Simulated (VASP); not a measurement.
# 1T-HfS2 monolayer under biaxial strain, part 3 of 7

Aim: strain 1T-HfS2 monolayer in both directions of its plane and follow energy, thickness and gap.

VASP 6.6.1, plane waves and PAW; the level of theory is named at each step.

So far, gap on the k-mesh (eV): step 2 (relaxing the monolayer) 1.18; step 3 (a second relaxation) 1.18.

## Step 5: Strained, atoms relaxed, biaxial strain -0.04

Level of this step: PBE with D3(BJ); plane waves and PAW (Hf, S) (VASP).

The cell is held at the strained lattice, and the atoms relax in it.

Contents of INCAR:

```
SYSTEM = HfS2
PREC = Normal
ENCUT = 350
EDIFF = 1E-06
NELM = 120
ISMEAR = 0
SIGMA = 0.03
LREAL = .FALSE.
ALGO = Fast
GGA = PE
IVDW = 12
NBANDS = 14
LASPH = .TRUE.
LORBIT = 11
LWAVE = .FALSE.
LCHARG = .FALSE.
KPAR = 4
IBRION = 2
NSW = 30
ISIF = 2
EDIFFG = -0.015
POTIM = 0.4
MAXMIX = 40
IDIPOL = 3
LDIPOL = .TRUE.
DIPOL = 0.5 0.5 0.5
```

Contents of POSCAR:

```
HfS2
1.0
    3.4579013726      0.0000000000      0.0000000000
   -1.7289506864      2.9946304326      0.0000000000
    0.0000000000      0.0000000000     22.0000000000
Hf S
1 2
Direct
    0.0000000000      0.0000000000      0.5000000000
    0.3333333333      0.6666666667      0.4338716141
    0.6666666667      0.3333333333      0.5661283859
```

Contents of KPOINTS:

```
Automatic mesh
0
Gamma
12 12 1
0 0 0
```

Potentials, in the order of the species: Hf and S (PBE family, release 64).

Command:

```
$ mpirun -np 4 vasp_std
```

The log of the run:

```text
[... set-up lines as in an earlier step ...]
 entering main loop
       N       E                     dE             d eps       ncg     rms          rms(c)
DAV:   1     0.926067422263E+02    0.92607E+02   -0.42230E+03   548   0.596E+02
DAV:   2    -0.118561286902E+02   -0.10446E+03   -0.96072E+02   896   0.140E+02
DAV:   3    -0.240143326532E+02   -0.12158E+02   -0.11966E+02   730   0.563E+01
DAV:   4    -0.243098908870E+02   -0.29556E+00   -0.29429E+00   718   0.106E+01
DAV:   5    -0.243185532169E+02   -0.86623E-02   -0.86578E-02   770   0.179E+00    0.185E+01
RMM:   6    -0.228715083422E+02    0.14470E+01   -0.23421E+00   532   0.729E+00    0.104E+01
RMM:   7    -0.227430275763E+02    0.12848E+00   -0.20850E+00   532   0.680E+00    0.265E+00
RMM:   8    -0.226972351067E+02    0.45792E-01   -0.27380E-01   532   0.321E+00    0.951E-01
RMM:   9    -0.226915073707E+02    0.57277E-02   -0.18038E-02   539   0.102E+00    0.313E-01
RMM:  10    -0.226918158695E+02   -0.30850E-03   -0.58774E-03   585   0.448E-01    0.172E-01
RMM:  11    -0.226913289337E+02    0.48694E-03   -0.23648E-03   532   0.271E-01    0.167E-01
RMM:  12    -0.226912632196E+02    0.65714E-04   -0.37879E-04   538   0.125E-01    0.963E-02
RMM:  13    -0.226914475811E+02   -0.18436E-03   -0.24255E-04   548   0.813E-02    0.536E-02
RMM:  14    -0.226919085148E+02   -0.46093E-03   -0.26004E-04   532   0.780E-02    0.442E-02
RMM:  15    -0.226920729979E+02   -0.16448E-03   -0.11438E-04   539   0.532E-02    0.532E-02
RMM:  16    -0.226922721130E+02   -0.19912E-03   -0.24727E-05   532   0.287E-02    0.183E-02
RMM:  17    -0.226923153215E+02   -0.43209E-04   -0.11021E-05   532   0.174E-02    0.239E-02
RMM:  18    -0.226923531875E+02   -0.37866E-04   -0.38238E-06   470   0.979E-03    0.820E-03
RMM:  19    -0.226923730109E+02   -0.19823E-04   -0.12668E-06   388   0.535E-03    0.587E-03
RMM:  20    -0.226923768756E+02   -0.38647E-05   -0.47443E-07   385   0.326E-03    0.490E-03
RMM:  21    -0.226923800787E+02   -0.32031E-05   -0.28713E-07   357   0.234E-03    0.550E-04
RMM:  22    -0.226923806320E+02   -0.55331E-06   -0.65145E-08   283   0.159E-03
   1 F= -.23449835E+02 E0= -.23449835E+02  d E =-.234498E+02
 curvature:   0.00 expect dE= 0.000E+00 dE for cont linesearch  0.000E+00
 trial: gam= 0.00000 g(F)=  0.743E-01 g(S)=  0.000E+00 ort = 0.000E+00 (trialstep = 0.100E+01)
 search vector abs. value=  0.743E-01
 bond charge predicted
       N       E                     dE             d eps       ncg     rms          rms(c)
DAV:   1    -0.227401180394E+02   -0.47738E-01   -0.29520E+00   658   0.935E+00    0.144E+00
RMM:   2    -0.227463016499E+02   -0.61836E-02   -0.12806E-01   533   0.241E+00    0.133E+00
RMM:   3    -0.227508858607E+02   -0.45842E-02   -0.18946E-02   536   0.948E-01    0.318E-01
RMM:   4    -0.227504078699E+02    0.47799E-03   -0.52433E-03   548   0.471E-01    0.225E-01
RMM:   5    -0.227508441676E+02   -0.43630E-03   -0.80697E-03   534   0.440E-01    0.285E-01
RMM:   6    -0.227505999424E+02    0.24423E-03   -0.10378E-03   532   0.230E-01    0.855E-02
RMM:   7    -0.227505543943E+02    0.45548E-04   -0.34958E-04   533   0.120E-01    0.328E-02
RMM:   8    -0.227505519755E+02    0.24188E-05   -0.76693E-05   557   0.545E-02    0.805E-03
RMM:   9    -0.227505609683E+02   -0.89928E-05   -0.18813E-05   572   0.258E-02    0.545E-03
RMM:  10    -0.227505746493E+02   -0.13681E-04   -0.25653E-06   426   0.995E-03    0.801E-03
RMM:  11    -0.227505800341E+02   -0.53848E-05   -0.53387E-06   489   0.102E-02    0.316E-03
RMM:  12    -0.227505854566E+02   -0.54225E-05   -0.77686E-07   383   0.560E-03    0.532E-03
RMM:  13    -0.227505886023E+02   -0.31457E-05   -0.45195E-07   376   0.340E-03    0.156E-03
RMM:  14    -0.227505899091E+02   -0.13069E-05   -0.15478E-07   370   0.217E-03    0.533E-04
RMM:  15    -0.227505909657E+02   -0.10566E-05   -0.89592E-09   221   0.116E-03    0.643E-04
RMM:  16    -0.227505910811E+02   -0.11538E-06   -0.23907E-09   209   0.111E-03
   2 F= -.23501998E+02 E0= -.23501998E+02  d E =-.521627E-01
 trial-energy change:   -0.052163  1 .order   -0.052411   -0.074259   -0.030562
 step:   1.7436(harm=  1.6994)  dis= 0.06600  next Energy=   -23.513259 (dE=-0.634E-01)
 bond charge predicted
       N       E                     dE             d eps       ncg     rms          rms(c)
DAV:   1    -0.227606000653E+02   -0.10009E-01   -0.16311E+00   568   0.693E+00    0.108E+00
RMM:   2    -0.227646098888E+02   -0.40098E-02   -0.65020E-02   532   0.174E+00    0.300E-01
RMM:   3    -0.227658413852E+02   -0.12315E-02   -0.11877E-02   547   0.746E-01    0.125E-01
RMM:   4    -0.227660734981E+02   -0.23211E-03   -0.22889E-03   556   0.332E-01    0.129E-01
RMM:   5    -0.227660772356E+02   -0.37375E-05   -0.39432E-04   544   0.144E-01    0.461E-02
RMM:   6    -0.227660848799E+02   -0.76443E-05   -0.11498E-04   609   0.705E-02    0.204E-02
RMM:   7    -0.227660939017E+02   -0.90219E-05   -0.23712E-05   534   0.289E-02    0.989E-03
RMM:   8    -0.227660945847E+02   -0.68293E-06   -0.50196E-06   464   0.148E-02
   3 F= -.23512947E+02 E0= -.23512947E+02  d E =-.631125E-01
 curvature:  -0.85 expect dE=-0.548E-05 dE for cont linesearch -0.548E-05
 trial: gam= 0.00000 g(F)=  0.647E-05 g(S)=  0.000E+00 ort =-0.693E-03 (trialstep = 0.115E+01)
 search vector abs. value=  0.647E-05
 reached required accuracy - stopping structural energy minimisation
```

Wall time 14 s (4 MPI ranks of AMD EPYC 9R45, shared host); peak memory 0.72 GiB.

OUTCAR, selected parts (step 5):

```text
   ENCUT  =  350.0 eV  25.72 Ry    5.07 a.u.   5.27  5.27 33.56*2*pi/ulx,y,z

   NELECT =      16.0000    total number of electrons

 Edisp (eV)   -0.75141

 E-fermi :  -2.9601

 k-point     1 :       0.0000    0.0000    0.0000
  band No.  band energies     occupation
    ...
      4      -5.7480      2.00000
      5      -5.7480      2.00000
      6      -4.6848      2.00000
      7      -3.1522      2.00000
      8      -3.1522      2.00000
      9      -1.1932      0.00000
     10      -1.1932      0.00000
     11      -0.9536      0.00000
     12       2.0706      0.00000
     13       2.3192      0.00000
    ...

 Edisp (eV)   -0.74685

  Total       3.12530     3.12530    -0.05695    -0.00000    -0.00000    -0.00000
  in kB      21.97979    21.97979    -0.40053    -0.00000    -0.00000    -0.00000
  external pressure =       14.52 kB  Pullay stress =        0.00 kB

 POSITION                                       TOTAL-FORCE (eV/Angst)
 -----------------------------------------------------------------------------------
      0.00000      0.00000     11.00000        -0.000000      0.000000     -0.000000
     -0.00000      1.99642      9.47917         0.000000     -0.000000      0.009155
      1.72895      0.99821     12.52083        -0.000000      0.000000     -0.009155
 -----------------------------------------------------------------------------------
    total drift:                               -0.000000      0.000000      0.000000

  FREE ENERGIE OF THE ION-ELECTRON SYSTEM (eV)
  ---------------------------------------------------
  free  energy   TOTEN  =       -23.5129473469 eV

  energy  without entropy=      -23.5129473469  energy(sigma->0) =      -23.51294735

 vacuum level on the upper side and lower side of the slab         2.756         2.756

[... 5 parts as in an earlier step ...]

[... 13 further parts left out ...]
```

Relaxation path:

```tsv
step	energy less that of the first step (eV)	largest force (eV/Å)
1	0.0000	0.9808
2	-0.0522	0.4037
3	-0.0631	0.0092
```

The atoms that moved most (Å):

```tsv
atom	dx	dy	dz	length
S2	0.000	0.000	-0.066	0.066
S3	0.000	0.000	0.066	0.066
```

Final coordinates:

```xyz
3
Lattice="3.4579 0.0000 0.0000 -1.7290 2.9946 0.0000 0.0000 0.0000 22.0000" Properties=species:S:1:pos:R:3
Hf    0.0000    0.0000   11.0000
S     0.0000    1.9964    9.4792
S     1.7290    0.9982   12.5208
```

This step gave:

```yaml
electronic_cycles: 46
free_energy_toten: -23.51 eV
fermi_energy: -2.960 eV
gap_on_the_k_mesh: 0.5929 eV
least_direct_gap_on_the_k_mesh: 1.666 eV
```

The run ended after 3 ionic steps, 0.063 eV below its first step, once the forces on the free atoms met EDIFFG = -0.015.

## Step 6: Strained, levels with spin-orbit coupling, biaxial strain -0.04

This step: PBE with D3(BJ), spin-orbit coupling; plane waves and PAW (Hf, S) (VASP 6.6.1).

A static run with spin-orbit coupling gives the gap and the vacuum level at this strain.

Contents of INCAR:

```
SYSTEM = HfS2
PREC = Normal
ENCUT = 350
EDIFF = 1E-06
NELM = 120
ISMEAR = 0
SIGMA = 0.03
LREAL = .FALSE.
ALGO = Fast
GGA = PE
IVDW = 12
LNONCOLLINEAR = .TRUE.
MAGMOM = 0 0 0 0 0 0 0 0 0
NBANDS = 28
GGA_COMPAT = .FALSE.
LASPH = .TRUE.
LSORBIT = .TRUE.
LMAXMIX = 4
LWAVE = .FALSE.
LCHARG = .FALSE.
KPAR = 4
IDIPOL = 3
LDIPOL = .TRUE.
DIPOL = 0.5 0.5 0.5
LVHAR = .TRUE.
LVACPOTAV = .TRUE.
```

Contents of POSCAR:

```
HfS2
1.0
    3.4579013726      0.0000000000      0.0000000000
   -1.7289506864      2.9946304326      0.0000000000
    0.0000000000      0.0000000000     22.0000000000
Hf S
1 2
Direct
    0.0000000000      0.0000000000      0.5000000000
    0.3333333333      0.6666666667      0.4308714332
    0.6666666667      0.3333333333      0.5691285668
```

KPOINTS is that of step 5.

Contents of KPOINTS_OPT:

```
Line mode
14
Line-mode
Reciprocal
  0.00000000   0.00000000   0.00000000 GAMMA
  0.50000000   0.00000000   0.00000000 M

  0.50000000   0.00000000   0.00000000 M
  0.33333333   0.33333333   0.00000000 K

  0.33333333   0.33333333   0.00000000 K
  0.00000000   0.00000000   0.00000000 GAMMA
```

Command:

```
$ mpirun -np 4 vasp_ncl
```

The log of the run:

```text
[... set-up lines as in an earlier step ...]
 entering main loop
       N       E                     dE             d eps       ncg     rms          rms(c)
DAV:   1     0.996994080083E+02    0.99699E+02   -0.41521E+03  1088   0.599E+02
DAV:   2    -0.823462733485E+01   -0.10793E+03   -0.10124E+03  1644   0.147E+02
DAV:   3    -0.240164611582E+02   -0.15782E+02   -0.15567E+02  1412   0.640E+01
DAV:   4    -0.244785290410E+02   -0.46207E+00   -0.46046E+00  1528   0.134E+01
DAV:   5    -0.244911013119E+02   -0.12572E-01   -0.12559E-01  1484   0.217E+00    0.176E+01
RMM:   6    -0.230208408349E+02    0.14703E+01   -0.24251E+00  1162   0.731E+00    0.994E+00
RMM:   7    -0.228920934522E+02    0.12875E+00   -0.18887E+00  1264   0.645E+00    0.251E+00
RMM:   8    -0.228532384983E+02    0.38855E-01   -0.18275E-01  1284   0.284E+00    0.115E+00
RMM:   9    -0.228518903019E+02    0.13482E-02   -0.20173E-02  1422   0.101E+00    0.364E-01
RMM:  10    -0.228504207891E+02    0.14695E-02   -0.63111E-03  1432   0.477E-01    0.168E-01
RMM:  11    -0.228499871908E+02    0.43360E-03   -0.15239E-03  1391   0.246E-01    0.110E-01
RMM:  12    -0.228498546322E+02    0.13256E-03   -0.62647E-04  1470   0.140E-01    0.503E-02
RMM:  13    -0.228500119537E+02   -0.15732E-03   -0.27485E-04  1504   0.823E-02    0.275E-02
RMM:  14    -0.228504862446E+02   -0.47429E-03   -0.31633E-04  1365   0.756E-02    0.755E-02
RMM:  15    -0.228504873267E+02   -0.10821E-05   -0.36860E-05  1432   0.323E-02    0.411E-02
RMM:  16    -0.228506480658E+02   -0.16074E-03   -0.35018E-05  1345   0.308E-02    0.111E-02
RMM:  17    -0.228507070705E+02   -0.59005E-04   -0.81499E-06  1387   0.153E-02    0.588E-03
RMM:  18    -0.228507612321E+02   -0.54162E-04   -0.42797E-06  1282   0.932E-03    0.448E-03
RMM:  19    -0.228508100210E+02   -0.48789E-04   -0.20411E-06  1221   0.570E-03    0.558E-03
RMM:  20    -0.228508284986E+02   -0.18478E-04   -0.63741E-07  1084   0.365E-03    0.201E-03
RMM:  21    -0.228508336115E+02   -0.51128E-05   -0.33984E-07  1060   0.260E-03    0.105E-03
RMM:  22    -0.228508353197E+02   -0.17082E-05   -0.88068E-08   848   0.147E-03    0.489E-04
RMM:  23    -0.228508360239E+02   -0.70416E-06   -0.94837E-08   908   0.138E-03
 [... a notice as in an earlier step ...]

   1 F= -.23597689E+02 E0= -.23597689E+02  d E =-.276398E-13  mag=    -0.0000     0.0000    -0.0000
 Start KPOINTS_OPT (optional k-point list driver)
k-point batch [1-19\42]
       N       E                     dE             ncg
DAV:   1    -0.322733358070E+03   -0.53227E+04     1080
DAV:   2    -0.218866495696E+04   -0.18659E+04     1628
DAV:   3    -0.246840604586E+04   -0.27974E+03     1440
DAV:   4    -0.247613870151E+04   -0.77327E+01     1552
DAV:   5    -0.247636548663E+04   -0.22679E+00     1576
DAV:   6    -0.247637150691E+04   -0.60203E-02     1536
DAV:   7    -0.247637177239E+04   -0.26549E-03     1684
DAV:   8    -0.247637177838E+04   -0.59848E-05     1288
DAV:   9    -0.247637177864E+04   -0.26363E-06     1220
[...]
k-point batch [39-42\42]
       N       E                     dE             ncg
DAV:   1     0.563200791796E+04   -0.16142E+03      232
DAV:   2     0.529482306824E+04   -0.33718E+03      352
DAV:   3     0.523458606504E+04   -0.60237E+02      292
DAV:   4     0.523248218251E+04   -0.21039E+01      356
DAV:   5     0.523244395394E+04   -0.38229E-01      344
DAV:   6     0.523244282181E+04   -0.11321E-02      360
DAV:   7     0.523244280050E+04   -0.21305E-04      336
DAV:   8     0.523244279923E+04   -0.12732E-05      312
DAV:   9     0.523244279920E+04   -0.28413E-07      252
```

Wall time 44 s (4 MPI ranks); peak memory 1.6 GiB.

OUTCAR, selected parts (step 6):

```text
   k-points           NKPTS =     19   k-points in BZ     NKDIM =     19   number of bands    NBANDS=     28

   NELECT =      16.0000    total number of electrons

 E-fermi :  -2.9477

 k-point     1 :       0.0000    0.0000    0.0000
  band No.  band energies     occupation
    ...
     12      -4.6922      1.00000
     13      -3.2156      1.00000
     14      -3.2156      1.00000
     15      -3.0890      1.00000
     16      -3.0890      1.00000
     17      -1.2582      0.00000
     18      -1.2582      0.00000
     19      -1.1977      0.00000
     20      -1.1977      0.00000
     21      -0.8642      0.00000
    ...

 Edisp (eV)   -0.74685

  Total       3.05184     3.05184    -0.10066    -0.00000    -0.00000     0.00000
  in kB      21.46320    21.46320    -0.70795    -0.00000    -0.00000     0.00000
  external pressure =       14.07 kB  Pullay stress =        0.00 kB

 POSITION                                       TOTAL-FORCE (eV/Angst)
 -----------------------------------------------------------------------------------
      0.00000      0.00000     11.00000         0.000000      0.000000      0.000000
     -0.00000      1.99642      9.47917        -0.000000     -0.000000      0.021943
      1.72895      0.99821     12.52083         0.000000      0.000000     -0.021943
 -----------------------------------------------------------------------------------
    total drift:                                0.000000     -0.000000     -0.000000

  FREE ENERGIE OF THE ION-ELECTRON SYSTEM (eV)
  ---------------------------------------------------
  free  energy   TOTEN  =       -23.5976887862 eV

  energy  without entropy=      -23.5976887862  energy(sigma->0) =      -23.59768879

 vacuum level on the upper side and lower side of the slab         2.770         2.770

 Spin-Orbit-Coupling matrix elements
 Ion:    1  E_soc:     -0.1664349
 Ion:    2  E_soc:     -0.0032477
 Ion:    3  E_soc:     -0.0032477

[... 7 parts as in an earlier step ...]

[... 9 further parts left out ...]
```

This step gave:

* electronic cycles: 23
* free energy (TOTEN): -23.60 eV
* Fermi energy: -2.948 eV
* least gap on mesh and path: 0.5334 eV
* least direct gap on mesh and path: 1.654 eV
* vacuum levels: 2.77, 2.77 eV
* ionisation potentials of the upper and lower face: 5.859, 5.859 eV
* electron affinities of the upper and lower face: 5.325, 5.325 eV

On-site spin-orbit energy by atom:

```tsv
atom	on-site spin-orbit energy (eV)
Hf1	-0.166
S2	-0.003
S3	-0.003
```

The electronic bands at the labelled points (eV, zero at the valence-band top; v1 is the highest filled band, c1 the lowest empty one):

```tsv
point	v4	v3	v2	v1	c1	c2	c3	c4
Γ	-0.13	-0.13	0.00	0.00	1.83	1.83	1.89	1.89
0.54 of the way	-1.25	-1.25	-1.04	-1.04	1.05	1.05	3.29	3.29
M	-1.85	-1.85	-1.12	-1.12	0.53	0.53	4.40	4.40
0.54 of the way	-2.50	-2.50	-1.89	-1.89	1.71	1.71	3.90	3.90
K	-2.44	-2.44	-2.30	-2.30	2.97	2.97	3.18	3.18
0.54 of the way	-1.82	-1.82	-1.02	-1.02	1.98	1.98	2.22	2.22
Γ	-0.13	-0.13	0.00	0.00	1.83	1.83	1.89	1.89
```

Zero at the Fermi level. Planar average of the electrostatic potential against height:

```tsv
height (Å)	planar average of the electrostatic potential (eV)
0	5.72
1	5.72
2	5.72
3	5.72
4	5.72
5	5.72
6	5.72
7	5.70
8	5.33
9	-3.96
10	-7.32
11	-8.18
12	-7.32
13	-3.96
14	5.33
15	5.70
16	5.72
17	5.72
18	5.72
19	5.72
20	5.72
21	5.72
```

On this path the gap is indirect, 0.53 eV, with the valence top at Γ and the conduction bottom at M. The least direct gap is 1.65 eV.

## Step 7: Strained, atoms relaxed, biaxial strain -0.03

This step: PBE with D3(BJ); plane waves and PAW (Hf, S) (VASP 6.6.1).

Contents of INCAR:

```
SYSTEM = HfS2
PREC = Normal
ENCUT = 350
EDIFF = 1E-06
NELM = 120
ISMEAR = 0
SIGMA = 0.03
LREAL = .FALSE.
ALGO = Fast
GGA = PE
IVDW = 12
NBANDS = 14
LASPH = .TRUE.
LORBIT = 11
LWAVE = .FALSE.
LCHARG = .FALSE.
KPAR = 4
IBRION = 2
NSW = 30
ISIF = 2
EDIFFG = -0.015
POTIM = 0.4
MAXMIX = 40
IDIPOL = 3
LDIPOL = .TRUE.
DIPOL = 0.5 0.5 0.5
```

Contents of POSCAR:

```
HfS2
1.0
    3.4939211786      0.0000000000      0.0000000000
   -1.7469605894      3.0258244996      0.0000000000
    0.0000000000      0.0000000000     22.0000000000
Hf S
1 2
Direct
    0.0000000000      0.0000000000      0.5000000000
    0.3333333333      0.6666666667      0.4338716141
    0.6666666667      0.3333333333      0.5661283859
```

KPOINTS is that of step 6.

Command:

```
$ mpirun -np 4 vasp_std
```

The log of the run:

```text
[... set-up lines as in an earlier step ...]
 entering main loop
       N       E                     dE             d eps       ncg     rms          rms(c)
DAV:   1     0.958713077889E+02    0.95871E+02   -0.42287E+03   532   0.596E+02
DAV:   2    -0.112122650948E+02   -0.10708E+03   -0.99286E+02   932   0.140E+02
DAV:   3    -0.241449980159E+02   -0.12933E+02   -0.12783E+02   712   0.572E+01
DAV:   4    -0.244629705013E+02   -0.31797E+00   -0.31673E+00   736   0.110E+01
[...]
RMM:  20    -0.227945254438E+02   -0.53786E-05   -0.40811E-07   385   0.334E-03    0.537E-03
RMM:  21    -0.227945291128E+02   -0.36690E-05   -0.32264E-07   384   0.256E-03    0.658E-04
RMM:  22    -0.227945298415E+02   -0.72871E-06   -0.12833E-07   309   0.169E-03
   1 F= -.23535138E+02 E0= -.23535138E+02  d E =-.235351E+02
[...]
2 F= -.23563054E+02 E0= -.23563054E+02  d E =-.279166E-01
[...]
3 F= -.23569732E+02 E0= -.23569732E+02  d E =-.345946E-01
[...]
4 F= -.23569804E+02 E0= -.23569804E+02  d E =-.346662E-01
[...]
reached required accuracy - stopping structural energy minimisation
```

It took 15 s on 4 MPI ranks; peak memory 0.71 GiB; 50 s of CPU time.

OUTCAR, selected parts (step 7):

```text
 Edisp (eV)   -0.73251

 Edisp (eV)   -0.73286

  Total       2.30412     2.30412    -0.02935    -0.00000     0.00000     0.00000
  in kB      15.87217    15.87217    -0.20215    -0.00000     0.00000     0.00000
  external pressure =       10.51 kB  Pullay stress =        0.00 kB

 POSITION                                       TOTAL-FORCE (eV/Angst)
 -----------------------------------------------------------------------------------
     -0.00000      0.00000     11.00000        -0.000000      0.000000     -0.000000
     -0.00000      2.01722      9.49580        -0.000000     -0.000000      0.000290
      1.74696      1.00861     12.50420         0.000000      0.000000     -0.000290
 -----------------------------------------------------------------------------------
    total drift:                               -0.000000      0.000000     -0.000000

  FREE ENERGIE OF THE ION-ELECTRON SYSTEM (eV)
  ---------------------------------------------------
  free  energy   TOTEN  =       -23.5698038965 eV

  energy  without entropy=      -23.5698038965  energy(sigma->0) =      -23.56980390

[... 2 parts as in an earlier step ...]

[... 2 further parts left out ...]
[key lines of the parts left out:]
E-fermi :  -3.1104
```

The steps of the relaxation:

```tsv
step	energy less that of the first step (eV)	largest force (eV/Å)
1	0.0000	0.7106
2	-0.0279	0.3143
3	-0.0346	0.0311
4	-0.0347	0.0003
```

The atoms that moved most (Å):

```tsv
atom	dx	dy	dz	length
S2	0.000	0.000	-0.049	0.049
S3	0.000	0.000	0.049	0.049
```

The relaxed structure:

```
Hf S
1.0
     3.49392    0.00000    0.00000
    -1.74696    3.02582    0.00000
     0.00000    0.00000   22.00000
Hf S
1 2
Direct
  0.00000 0.00000 0.50000
  0.33333 0.66667 0.43163
  0.66667 0.33333 0.56837
```

The run ended after 4 ionic steps, 0.035 eV below its first step, once the forces on the free atoms met EDIFFG = -0.015.

(Part 3 of 7 ends here.)

[Lines on the potential files, build, host, timing and source positions are cut from VASP's logs without a mark.]

[Logs are printed without paths, hosts, clocks, repeated set-up lines and the standing remarks that a program may print on its own settings, such as how far it seeks lower states.]

[Hosts, paths, dates, database ids (printed as entryN), source tags and the programs' standing remarks are cut or masked in the printed files.]

[Runs that stopped without an error message from VASP are left out.]

[In band tables of VASP the shares of atoms and orbitals are scaled to a sum of 1 inside the atoms' spheres.]
